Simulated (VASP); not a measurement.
Input:

```
CoTi
1.0
    2.96584     0.00000     0.00000
    0.00000     2.96584     0.00000
    0.00000     0.00000     2.96584
Ti Co
1 1
Cartesian
  0.00000   0.00000   0.00000
  1.48292   1.48292   1.55792
```

All values below come from PBE GGA, VASP's PBE PAW potentials (set 64) (plane waves; VASP 6.6.1). Settings: 480 eV cut-off, 12×12×12 Γ-centred mesh, first-order Methfessel-Paxton smearing of 0.10 eV, potentials Ti_sv Co.

Question: What does the run give for the energy per atom (σ→0), largest force, band gap (on the k-mesh) with the smallest direct gap where there is one?

Answer: 
| Property | Value |
|---|---|
| band gap (on the k-mesh) | none (metal, semimetal or under 0.01 eV) |
| energy per atom (σ→0) | -7.810 eV/atom |
| largest force | 0.344 eV/Å |

The absolute energy has meaning only against runs of the same code, potentials and settings.

The compound is TiCo in the CsCl type structure. This cell was strained or had an atom moved on purpose. The run is not spin-polarised, so no magnetic state was tried. The electron count is odd and the run is not spin-polarised, which forces a metal.
